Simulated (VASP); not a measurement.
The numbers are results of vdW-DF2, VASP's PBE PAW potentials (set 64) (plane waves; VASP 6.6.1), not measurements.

The input files of a VASP run:

### KPOINTS
```
K-points
0
G
8 8 8
```

**INCAR**
```
AGGAC=0.0
ALGO=Normal
EDIFF=1E-6
EDIFFG=-0.02
ENCUT=520
GGA=ML
IBRION=2
ISIF=3
ISMEAR=1
LASPH=.TRUE.
LCHARG=.FALSE.
LMAXMIX=6
LREAL=.FALSE.
LUSE_VDW=.TRUE.
LWAVE=.FALSE.
NELM=100
NSW=60
PREC=Accurate
SIGMA=0.1
SYSTEM=Cu3Au
ZAB_VDW=-1.8867
```

POSCAR:
```
Cu3Au
1.0
  3.7147251490   0.0000000000   0.0000000000
  0.0000000000   3.7147251490   0.0000000000
  0.0000000000   0.0000000000   3.7147251490
Cu Au
3 1
Direct
  0.0000000000   0.5000000000   0.5000000000
  0.5000000000   0.0000000000   0.5000000000
  0.5000000000   0.5000000000   0.0000000000
  0.0000000000   0.0000000000   0.0000000000
```

POTCAR, in this order: Cu Au (PBE.64 set). Program: vasp_std.

The resulting files:

OUTCAR:
```
 ion  position               nearest neighbor table
   1  0.000  0.500  0.500-   2 2.63   3 2.63   4 2.63   3 2.63   4 2.63   2 2.63   4 2.63   4 2.63
                             2 2.63   3 2.63   3 2.63   2 2.63
   2  0.500  0.000  0.500-   1 2.63   3 2.63   4 2.63   3 2.63   4 2.63   1 2.63   3 2.63   3 2.63
                             1 2.63   4 2.63   4 2.63   1 2.63
   3  0.500  0.500  0.000-   1 2.63   2 2.63   4 2.63   1 2.63   2 2.63   2 2.63   4 2.63   2 2.63
                             1 2.63   4 2.63   1 2.63   4 2.63
   4  0.000  0.000  0.000-   1 2.63   2 2.63   3 2.63   1 2.63   2 2.63   1 2.63   3 2.63   1 2.63
                             2 2.63   3 2.63   2 2.63   3 2.63
  LATTYP: Found a simple cubic cell.
 ALAT       =     3.7147251490
 Subroutine PRICEL returns:
 Original cell was already a primitive cell.
 Subroutine GETGRP returns: Found 48 space group operations
The static configuration has the point symmetry O_h .
The dynamic configuration has the point symmetry O_h .
 Subroutine INISYM returns: Found 48 space group operations
 Subroutine IBZKPT returns following result:
 Found     35 irreducible k-points:

 Following reciprocal coordinates:
            Coordinates               Weight
  0.000000  0.000000  0.000000      1.000000
  0.125000  0.000000  0.000000      6.000000
  0.250000  0.000000  0.000000      6.000000
  0.375000  0.000000  0.000000      6.000000
  0.500000  0.000000  0.000000      3.000000
  0.125000  0.125000  0.000000     12.000000
  0.250000  0.125000  0.000000     24.000000
  0.375000  0.125000  0.000000     24.000000
  0.500000  0.125000  0.000000     12.000000
  0.250000  0.250000  0.000000     12.000000
  0.375000  0.250000  0.000000     24.000000
  0.500000  0.250000  0.000000     12.000000
  0.375000  0.375000  0.000000     12.000000
  0.500000  0.375000  0.000000     12.000000
  0.500000  0.500000  0.000000      3.000000
  0.125000  0.125000  0.125000      8.000000
  0.250000  0.125000  0.125000     24.000000
  0.375000  0.125000  0.125000     24.000000
...
```

### OSZICAR
```
       N       E                     dE             d eps       ncg     rms          rms(c)
DAV:   1     0.374294303051E+03    0.37429E+03   -0.20847E+04  1876   0.279E+03
DAV:   2     0.329828708060E+02   -0.34131E+03   -0.33137E+03  1822   0.448E+02
DAV:   3    -0.180377636745E+01   -0.34787E+02   -0.32887E+02  2178   0.183E+02
DAV:   4    -0.293770715654E+01   -0.11339E+01   -0.11275E+01  2502   0.374E+01
DAV:   5    -0.294976302420E+01   -0.12056E-01   -0.12045E-01  2634   0.328E+00    0.143E+01
DAV:   6    -0.141146772070E+01    0.15383E+01   -0.18535E+01  2064   0.956E+01    0.601E+00
DAV:   7    -0.818923088320E+00    0.59254E+00   -0.44857E+00  2248   0.680E+01    0.496E+00
DAV:   8    -0.775362611634E+00    0.43560E-01   -0.25978E-01  2738   0.942E+00    0.304E+00
DAV:   9    -0.765806412895E+00    0.95562E-02   -0.13854E-01  2812   0.934E+00    0.129E+00
DAV:  10    -0.754940145941E+00    0.10866E-01   -0.58254E-02  2972   0.645E+00    0.188E-01
DAV:  11    -0.755370770336E+00   -0.43062E-03   -0.54759E-03  2584   0.929E-01    0.141E-01
DAV:  12    -0.755253933761E+00    0.11684E-03   -0.47220E-04  2794   0.310E-01    0.194E-02
DAV:  13    -0.755245986924E+00    0.79468E-05   -0.64687E-05  2272   0.997E-02    0.106E-02
DAV:  14    -0.755245200625E+00    0.78630E-06   -0.13238E-06  1190   0.205E-02
   1 F= -.75524520E+00 E0= -.75498184E+00  d E =-.755245E+00
       N       E                     dE             d eps       ncg     rms          rms(c)
DAV:   1    -0.484797098283E+02   -0.47724E+02   -0.11910E+03  2002   0.758E+02    0.510E+01
DAV:   2    -0.515641829560E+01    0.43323E+02   -0.19860E+02  2206   0.229E+02    0.107E+01
DAV:   3    -0.272140126774E+01    0.24350E+01   -0.14920E+01  2714   0.646E+01    0.153E+01
DAV:   4    -0.190005549710E+01    0.82135E+00   -0.11224E+00  2564   0.313E+01    0.108E+01
DAV:   5    -0.113053128651E+01    0.76952E+00   -0.59736E-01  2872   0.151E+01    0.105E+00
DAV:   6    -0.112124379877E+01    0.92875E-02   -0.10559E-01  2510   0.347E+00    0.412E-01
DAV:   7    -0.111880778729E+01    0.24360E-02   -0.22304E-02  2802   0.336E+00    0.137E-01
DAV:   8    -0.111853168103E+01    0.27611E-03   -0.67477E-03  2320   0.204E+00    0.121E-01
DAV:   9    -0.111832089668E+01    0.21078E-03   -0.15261E-03  2232   0.999E-01    0.410E-02
DAV:  10    -0.111831729353E+01    0.36031E-05   -0.15104E-04  2472   0.179E-01    0.766E-03
DAV:  11    -0.111832192832E+01   -0.46348E-05   -0.13359E-05  2740   0.728E-02    0.796E-03
DAV:  12    -0.111832110047E+01    0.82786E-06   -0.37991E-06  1924   0.479E-02
   2 F= -.11183211E+01 E0= -.11178095E+01  d E =-.363076E+00
       N       E                     dE             d eps       ncg     rms          rms(c)
DAV:   1    -0.140486939284E+02   -0.12930E+02   -0.18344E+02  1966   0.217E+02    0.310E+01
DAV:   2    -0.101751760135E+02    0.38735E+01   -0.17129E+02  2030   0.291E+02    0.167E+01
DAV:   3    -0.139963636325E+01    0.87755E+01   -0.38862E+01  2276   0.141E+02    0.331E+00
DAV:   4    -0.141107565532E+01   -0.11439E-01   -0.20016E+00  2390   0.166E+01    0.271E+00
DAV:   5    -0.134104607062E+01    0.70030E-01   -0.13800E-01  2838   0.905E+00    0.654E-01
DAV:   6    -0.133823852167E+01    0.28075E-02   -0.45733E-02  2444   0.569E+00    0.228E-01
DAV:   7    -0.133785825884E+01    0.38026E-03   -0.86259E-03  2436   0.174E+00    0.111E-01
DAV:   8    -0.133767378632E+01    0.18447E-03   -0.82034E-04  2440   0.331E-01    0.448E-02
DAV:   9    -0.133767716322E+01   -0.33769E-05   -0.22781E-04  2378   0.292E-01    0.236E-02
DAV:  10    -0.133766922600E+01    0.79372E-05   -0.23675E-05  2268   0.641E-02    0.757E-03
DAV:  11    -0.133766966304E+01   -0.43704E-06   -0.93648E-06  2342   0.425E-02
   3 F= -.13376697E+01 E0= -.13376659E+01  d E =-.582424E+00
```

File OUTCAR:
```
------------------------ aborting loop because EDIFF is reached ----------------------------------------
  FORCE on cell =-STRESS in cart. coord.  units (eV):
  Direction    XX          YY          ZZ          XY          YZ          ZX
  --------------------------------------------------------------------------------------
  Total        0.0328438      0.0328438      0.0328438      0.0000000      0.0000000      0.0000000
  in kB        0.8749613      0.8749613      0.8749613      0.0000000      0.0000000      0.0000000
  external PRESSURE =       0.8749613 kB  Pullay stress =       0.0000000 kB
  volume of cell :       60.14
      direct lattice vectors                 reciprocal lattice vectors
     3.917943419  0.000000000 -0.000000000     0.255235947  0.000000000  0.000000000
     0.000000000  3.917943419 -0.000000000    -0.000000000  0.255235947 -0.000000000
     0.000000000  0.000000000  3.917943419     0.000000000  0.000000000  0.255235947
  FREE ENERGIE OF THE ION-ELECTRON SYSTEM (eV)
  ---------------------------------------------------
  free  energy   TOTEN  =        -1.3376696630 eV

  energy  without entropy=       -1.3376584709  energy(sigma->0) =       -1.33766593

 reached required accuracy - stopping structural energy minimisation
```
(Selected blocks of OUTCAR.)

File CONTCAR:
```
Cu3Au
   1.00000000000000
     3.9179434190072824    0.0000000000000000   -0.0000000000000000
     0.0000000000000000    3.9179434190072824   -0.0000000000000000
     0.0000000000000000    0.0000000000000000    3.9179434190072824
  Cu              Au
     3     1
Direct
     0.0000000000000000    0.5000000000000000    0.5000000000000000
     0.5000000000000000    0.0000000000000000    0.5000000000000000
     0.5000000000000000    0.5000000000000000    0.0000000000000000
     0.0000000000000000    0.0000000000000000    0.0000000000000000
```

OUTCAR:
```
 val. band max:        6.7332310473   @ k =   0.5000   0.5000   0.2500

 cond. band min:       6.7883931267   @ k =   0.3750   0.3750   0.2500


 Fermi energy:         6.7605234139

 k-point     1 :       0.0000    0.0000    0.0000
  band No.  band energies     occupation
      1      -1.7381      2.00000
      2       1.2552      2.00000
      3       1.2552      2.00000
      4       1.8948      2.00000
      5       1.8948      2.00000
      6       1.8948      2.00000
      7       2.7990      2.00000
      8       3.9101      2.00000
      9       3.9101      2.00000
     10       3.9101      2.00000
     11       4.5777      2.00000
     12       4.5777      2.00000
     13       5.0752      2.00000
     14       5.0793      2.00000
     15       5.0793      2.00000
     16       5.1994      2.00000
     17       5.1994      2.00000
     18       5.1994      2.00000
     19       5.2861      2.00000
     20       5.2861      2.00000
     21       5.2861      2.00000
     22       8.3264     -0.00000
     23       8.3264     -0.00000
     24       8.3264     -0.00000
     25      11.8489      0.00000
     26      13.0185      0.00000

 k-point     2 :       0.1250    0.0000    0.0000
  band No.  band energies     occupation
      1      -1.5684      2.00000
      2       1.3136      2.00000
      3       1.3270      2.00000
      4       1.9239      2.00000
      5       1.9313      2.00000
      6       1.9313      2.00000
      7       2.8387      2.00000
      8       3.8737      2.00000
      9       3.9398      2.00000
     10       3.9398      2.00000
     11       4.5274      2.00000
     12       4.5957      2.00000
     13       4.9967      2.00000
     14       4.9967      2.00000
     15       5.0182      2.00000
     16       5.0240      2.00000
     17       5.0589      2.00000
     18       5.1682      2.00000
     19       5.1682      2.00000
     20       5.1995      2.00000
     21       5.2861      2.00000
     22       7.2457     -0.00000
...
```

Energy and stress use the plane-wave basis of the starting cell. Unless said otherwise, spin-orbit coupling is left out, though it shifts the bands of the heavy elements here.

The compound is Cu3Au in the L1_2 structure. This run relaxes it. Symmetry was kept, so distortions that lower it aren't found. The start is the result of an earlier pass.
